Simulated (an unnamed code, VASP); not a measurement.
# SnSe in two plane-wave programs

Aim: how closely do two programs agree when they are given the same cell, functional and k mesh? The cell is taken from a series of VASP runs on this material, whose earlier steps may have relaxed, scaled or displaced it; both programs get it as it stands. Other levels of theory on this material are compared in a session of their own.

Method: plane waves, with VASP 6.6.1 beside it; band structure at r2SCAN with rVV10, spin-orbit coupling, in the unnamed code.

## Step 1: The structure

The structure is orthorhombic, space group Pnma (No. 62). Conventional cell: a = 11.536 Å, b = 4.122 Å, c = 4.586 Å, α = 90.00°, β = 90.00°, γ = 90.00°. Nearest to Sn lie 3 Se at 2.76 to 2.77 Å. Nearest to Se lie 3 Sn at 2.76 to 2.77 Å. Farther neighbours and most contacts between anions are not listed.

## Step 2: unnamed code: band structure, r2SCAN with rVV10, spin-orbit coupling

The unnamed code runs on its fully relativistic PAW (standard-fr) files.

Levels along a path test the potential and the projectors away from the mesh points.

input.yaml reads:

```yaml
crystal:
  lattice:
    - [11.5360300577, 0.0, 0.0]
    - [0.0, 4.1220954806, 0.0]
    - [0.0, 0.0, 4.5860693156]
  atoms:
    - { symbol: Sn, position: [0.6175420852, 0.75, 0.3821711671] }
    - { symbol: Sn, position: [0.8824579148, 0.25, 0.8821711671] }
    - { symbol: Sn, position: [0.3824579148, 0.25, 0.6178288329] }
    - { symbol: Sn, position: [0.1175420852, 0.75, 0.1178288329] }
    - { symbol: Se, position: [0.1464903121, 0.25, 0.5155170547] }
    - { symbol: Se, position: [0.6464903121, 0.25, 0.9844829453] }
    - { symbol: Se, position: [0.3535096879, 0.75, 0.0155170547] }
    - { symbol: Se, position: [0.8535096879, 0.75, 0.4844829453] }
hamiltonian:
  xc: r2scan
  pseudopotentials: { kind: paw_fr }
  dispersion: rvv10
magnetization:
  noncollinear: true
  spin_orbit: true
kpoints:
  mp_grid: { grid: [2, 5, 5] }
  band_path:
    path:
      - [0.0, 0.0, 0.0]
      - [0.0, 0.18182, 0.0]
      - [0.0, 0.31818, 0.0]
      - [0.0, 0.40909, 0.0]
      - [0.0, 0.5, 0.09091]
      - [0.0, 0.5, 0.31818]
      - [0.0, 0.5, 0.5]
      - [0.0, 0.27273, 0.5]
      - [0.0, 0.04545, 0.5]
      - [0.0, 0.0, 0.36364]
      - [0.0, 0.0, 0.31818]
      - [0.0, 0.0, 0.13636]
      - [0.04545, 0.0, 0.0]
      - [0.27273, 0.0, 0.0]
      - [0.5, 0.0, 0.0]
      - [0.5, 0.18182, 0.0]
      - [0.5, 0.40909, 0.0]
      - [0.5, 0.5, 0.04545]
      - [0.5, 0.5, 0.27273]
      - [0.5, 0.5, 0.5]
      - [0.5, 0.31818, 0.5]
      - [0.5, 0.09091, 0.5]
      - [0.5, 0.0, 0.40909]
      - [0.5, 0.0, 0.18182]
      - [0.0, 0.0, 0.5]
      - [0.22727, 0.0, 0.5]
      - [0.45455, 0.0, 0.5]
      - [0.36364, 0.5, 0.0]
      - [0.13636, 0.5, 0.0]
      - [0.04545, 0.5, 0.5]
      - [0.27273, 0.5, 0.5]
      - [0.5, 0.5, 0.5]
    npoints: 1
scf:
  occupations: { method: gaussian, width: 0.05 }
  n_extra_bands: 20
output:
  forces: true
  stress: true
  eigenvalues: true
  write_density: true
  write_potential: true
  elf: true
  volumetric_format: npy
```

On the command line:

```bash
$ dft run input.yaml --threads 4 --pin off --max-ram 9216MiB --backend cpu --events-out ev --progress --plain --runs-dir out
```

Numbers of over 12 decimals in the logs are rounded to 6 here.

Log:

```text
scf.n_extra_bands = 20 over 120 filled bands (N_el = 120.0): the run solves 140 bands
Engine: dft, aarch64-unknown-linux-gnu
Pseudopotentials: kind: paw_fr
Pseudopotential: Sn, paw_fr, valence charge 14, recommended cutoff 500 eV (meta_gga), Sn.paw#standard-fr
Pseudopotential: Se, paw_fr, valence charge 16, recommended cutoff 500 eV (meta_gga), Se.paw#standard-fr
Functional definition: r2SCAN+rVV10
  parameter k0 = 0.174
  parameter k1 = 0.065
  parameter a1 = 4.9479
  exchange = r2scan_x(k0 = k0, k1 = k1, a1 = a1)
  correlation = r2scan_c + rvv10(11.95, 0.0093)
non-collinear run that drives no moment, with spin-orbit: no starting moment large enough to seed its density (crystal.atoms[].spin), no starting occupations that ask for one, no magnetisation constraint and no magnetic field, so the semilocal B_xc is pinned to zero
Crystal: 8 atoms, lattice volume = 218.080 Å³
Basis set: ecut = 500 eV, 5569 PW (Γ), exchange–correlation on 384×144×160 points (64 copies of the dense FFT grid, shifted against one another)
Bands: 140, of which v1, the nominal top of the filled ones, is band 120 counted from 1 (119 counted from 0)
Symmetry: 8 space group operations + 8 with time reversal
Magnetic group: BNS 62.442 (UNI 540), of the structure as read, at distance tolerance 6.0e-5 Å
k-points: 18 of 50
Projection manifold: j_resolved (fully-relativistic pseudo-atomic orbitals)
Non-local potential: Sn, projectors of the file, l = 0: 2, l = 1: 4, l = 2: 4, l = 3: 4
Non-local potential: Se, projectors of the file, l = 0: 2, l = 1: 4, l = 2: 6, l = 3: 2
PAW form: soft (Blöchl's): semilocal exchange-correlation on the pseudo side does not see the compensation charge
rVV10 density: all electrons in the spheres
PAW frozen core: Sn, regenerated for the run's functional (the file was generated under x = pbe(κ = 0.804, μ = 0.219515), c = pbe(β = 0.066725))
PAW frozen core: Se, regenerated for the run's functional (the file was generated under x = pbe(κ = 0.804, μ = 0.219515), c = pbe(β = 0.066725))
PAW one-centre angular grid: Sn, 590 points (default); XC on 273 of its mesh's 2787 points in the sphere
PAW one-centre angular grid: Se, 590 points (default); XC on 265 of its mesh's 2701 points in the sphere
Initial density: superposition of atomic densities (chi_scale 0.1, normalization cell, long waves kept (reshape's long-wave potential 0.02 eV rms))
Initial wavefunctions: pseudopotential atomic-orbital guess
Functional: x = r2scan, c = r2scan + rvv10(b = 11.95, C = 0.0093); τ floored in thin density (d = 2e-4 eV/Å³)
iter 1 solved again at ethr=1.96e-3 eV; its pass at ethr=3.10e-3 eV (dr2=2.35e0 eV) is discarded
SCF iter   1: F=—  HF=-46004.163863 eV  |F-HF|=—  |Δ(HF+E_count)|=         —  Δρ=2.99e-2  dr2=2.34e0  dr2_τ=1.54e-3  dr2_m=0.00e0 (ungated)  ethr=1.96e-3  |M|=0.00e0 ∫|m|=0.00e0 μB  |m|>n=0.0e0 m-floor=0.0e0 τ_xc=0.0e0  β_m=0.30  ⟨swp⟩=1.8  Hψ=6853  notcnv=0
preconditioner: auto → Resta (q_TF=auto, 2.470 Å⁻¹)  ε∞=4.3  [insulator: Δε(μ)=0.874 eV  Ē_g=8.702 eV  σ=0.050 eV  W_gap=1.00  n_scr=56 (ndim 8)  ℏωp=15.9 eV  f_vac=0.000  D(μ)=0.00/eV (n_scr^D=0)  ε∞_Penn≈4.3]
spin=Noncollinear: Resta preconditioning applied to the charge; magnetization (m_x, m_y, m_z) channels mix plain (no charge-response kernel on spin).
SCF iter   2: F=—  HF=-46003.948234 eV  |F-HF|=—  |Δ(HF+E_count)|=   2.16e-1  Δρ=2.13e-2  dr2=1.05e0  dr2_τ=1.32e-3  dr2_m=0.00e0 (ungated)  ethr=1.95e-3  |M|=0.00e0 ∫|m|=0.00e0 μB  |m|>n=0.0e0 m-floor=0.0e0 τ_xc=0.0e0  β_m=0.61  ⟨swp⟩=2.1  Hψ=1441  notcnv=0
SCF iter   3: F=—  HF=-46003.789255 eV  |F-HF|=—  |Δ(HF+E_count)|=   1.59e-1  Δρ=4.64e-3  dr2=3.92e-2  dr2_τ=3.49e-4  dr2_m=0.00e0 (ungated)  ethr=8.77e-4  |M|=0.00e0 ∫|m|=0.00e0 μB  |m|>n=0.0e0 m-floor=0.0e0 τ_xc=0.0e0  β_m=0.72  ⟨swp⟩=3.6  Hψ=2832  notcnv=0  defer=60
SCF iter   4: F=—  HF=-46003.797321 eV  |F-HF|=—  |Δ(HF+E_count)|=   8.07e-3  Δρ=1.11e-3  dr2=4.01e-3  dr2_τ=2.52e-5  dr2_m=0.00e0 (ungated)  ethr=3.27e-5  |M|=0.00e0 ∫|m|=0.00e0 μB  |m|>n=0.0e0 m-floor=0.0e0 τ_xc=0.0e0  β_m=0.68  ⟨swp⟩=2.0  Hψ=2517  notcnv=0  defer=254
SCF iter   5: F=—  HF=-46003.797255 eV  |F-HF|=—  |Δ(HF+E_count)|=   6.58e-5  Δρ=4.74e-4  dr2=4.46e-4  dr2_τ=2.58e-6  dr2_m=0.00e0 (ungated)  ethr=3.34e-6  |M|=0.00e0 ∫|m|=0.00e0 μB  |m|>n=0.0e0 m-floor=0.0e0 τ_xc=0.0e0  β_m=0.84  ⟨swp⟩=2.0  Hψ=2213  notcnv=0  defer=254
SCF iter   6: F=—  HF=-46003.797478 eV  |F-HF|=—  |Δ(HF+E_count)|=   2.23e-4  Δρ=1.01e-4  dr2=1.68e-5  dr2_τ=1.75e-7  dr2_m=0.00e0 (ungated)  ethr=3.72e-7  |M|=0.00e0 ∫|m|=0.00e0 μB  |m|>n=0.0e0 m-floor=0.0e0 τ_xc=0.0e0  β_m=0.91  ⟨swp⟩=2.0  Hψ=1493  notcnv=0  defer=254
SCF iter   7: F=—  HF=-46003.797491 eV  |F-HF|=—  |Δ(HF+E_count)|=   1.30e-5  Δρ=2.73e-5  dr2=1.54e-6  dr2_τ=1.78e-8  dr2_m=0.00e0 (ungated)  ethr=1.40e-8  |M|=0.00e0 ∫|m|=0.00e0 μB  |m|>n=0.0e0 m-floor=0.0e0 τ_xc=0.0e0  β_m=0.96  ⟨swp⟩=2.0  Hψ=1859  notcnv=0  defer=254
SCF iter   8: F=—  HF=-46003.797492 eV  |F-HF|=—  |Δ(HF+E_count)|=   1.03e-6  Δρ=9.59e-6  dr2=2.40e-7  dr2_τ=3.56e-9  dr2_m=0.00e0 (ungated)  ethr=1.28e-9  |M|=0.00e0 ∫|m|=0.00e0 μB  |m|>n=0.0e0 m-floor=0.0e0 τ_xc=0.0e0  β_m=0.94  ⟨swp⟩=2.0  Hψ=1853  notcnv=0  defer=254
SCF iter   9: F=-46003.797493 eV  HF=-46003.797493 eV  |F-HF|=6.66e-9  |Δ(HF+E_count)|=   7.42e-8  Δρ=2.01e-6  dr2=9.32e-9  dr2_τ=4.77e-11  dr2_m=0.00e0 (ungated)  ethr=8.33e-11  |M|=0.00e0 ∫|m|=0.00e0 μB  |m|>n=0.0e0 m-floor=0.0e0 τ_xc=0.0e0  ⟨swp⟩=14.4  Hψ=9154  notcnv=0
SCF 1 converged in 9 iterations: F = -46003.797493 eV  dr2 = 9.32e-9
  greatest PAW one-centre occupation: 0.999 electrons in one spin orbital (limit 2), on the Se atom at site 6 (counted from 0), in its partial waves of l = 2
NSCF: frozen V_eff on 32 k-points
SCF converged after 9 iterations
Magnetization: |M| = 0.0000 μB,  M = (+0.0000, +0.0000, +0.0000) μB
Absolute magnetization: 0.0000 μB (∫|m|)
  site 0: m = (+0.0000, +0.0000, +0.0000) μB, |m| = 0.0000 μB  (R = 1.14 Å)
  site 1: m = (+0.0000, +0.0000, +0.0000) μB, |m| = 0.0000 μB  (R = 1.14 Å)
  site 2: m = (+0.0000, +0.0000, +0.0000) μB, |m| = 0.0000 μB  (R = 1.14 Å)
  site 3: m = (+0.0000, +0.0000, +0.0000) μB, |m| = 0.0000 μB  (R = 1.14 Å)
  site 4: m = (+0.0000, +0.0000, +0.0000) μB, |m| = 0.0000 μB  (R = 1.14 Å)
  site 5: m = (+0.0000, +0.0000, +0.0000) μB, |m| = 0.0000 μB  (R = 1.14 Å)
  site 6: m = (+0.0000, +0.0000, +0.0000) μB, |m| = 0.0000 μB  (R = 1.14 Å)
  site 7: m = (+0.0000, +0.0000, +0.0000) μB, |m| = 0.0000 μB  (R = 1.14 Å)
Free energy (F): -46003.797493 eV
Harris-Foulkes:  -46003.797493 eV  (|F-HF|=6.66e-9)
Internal energy: -46003.797493 eV  (E = F + TS)
E sigma→0 (E₀):  -46003.797493 eV
Fermi energy:    8.969264 eV
--- Per-component energies (eV) ---
  E_band       = -2002.507371
  E_kinetic    = 1216.388011
  E_local      = -13485.370906  (includes V_loc(G=0)·N_el)
  E_nonlocal   = -2512.589033
  E_hartree    = 7091.816463
  E_xc         = -1883.384464
  E_vxc        = -840.591005  (∫ρ·V_xc dr)
  E_paw        = -24272.968264  (= ΣΔE_a)
  E_vpaw       = -610.733035  (= ΣTr[D̂ρ^β])
  E_aug_tail   = -0.000833  (compensation charges beyond the density's cutoff)
  E_vtau       = 46.750807  (kinetic-family band-sum trace: ∫τ·v_τ [+ j·A + Jᵃ·Aᵃ] dr)
  E_ewald      = -12153.680923
  E_core_change = -4.007544  (= ΣΔE_core)
  E_smearing   = -0.000000  (= −TS)
  E_closure    = -0.000000  (closes the sum)
  Σ components = -46003.797493   (vs F -46003.797493, Δ=0.00e0)
--- Forces (eV/Å), atoms counted from 1 ---
  atom   1  Sn     0.03491813     0.00000000    -0.02915112
  atom   2  Sn    -0.03491813     0.00000000    -0.02915112
  atom   3  Sn    -0.03491813     0.00000000     0.02915112
  atom   4  Sn     0.03491813     0.00000000     0.02915112
  atom   5  Se     0.02301293     0.00000000    -0.04257228
  atom   6  Se     0.02301293     0.00000000     0.04257228
  atom   7  Se    -0.02301293     0.00000000    -0.04257228
  atom   8  Se    -0.02301293     0.00000000     0.04257228
  max |Σ_I F_I| component: 1.39e-17 eV/Å
--- Stress (GPa, compression-positive) ---
       -0.089558       0.000000       0.000000
        0.000000      -0.156800       0.000000
        0.000000       0.000000      -0.193769
  P = ⅓ Tr σ = -0.1467 GPa (-1.467 kbar)
--- Band table (eV; the first three rows and the last of 18) ---
  k-point 0: bands = [... 116 lower, 7.7203, 7.7203, 8.1597, 8.1597, 9.5222, 9.5222, 11.4729, 11.4729, ... 16 higher]
  k-point 1: bands = [... 116 lower, 8.0236, 8.0236, 8.2000, 8.2000, 9.7126, 9.7126, 10.4541, 10.4541, ... 16 higher]
  k-point 2: bands = [... 116 lower, 8.2819, 8.2819, 8.4146, 8.4146, 9.8075, 9.8075, 10.1075, 10.1075, ... 16 higher]
  k-point 17: bands = [... 116 lower, 7.1714, 7.1714, 7.1751, 7.1751, 11.1144, 11.1144, 11.1251, 11.1251, ... 16 higher]
```

Elapsed: 4.1 min, on 4 threads of Arm Neoverse V1, shared host; peak memory 3.7 GiB; 16 min of CPU time.

[end of part 1 of 3]

[Lines on the potential files, build, host, timing and source positions are cut from VASP's logs without a mark.]

[Logs are printed without paths, hosts, clocks, repeated set-up lines and the standing remarks that a program may print on its own settings, such as how far it seeks lower states.]

[Hosts, paths, dates, database ids (printed as entryN), source tags and the programs' standing remarks are cut or masked in the printed files.]
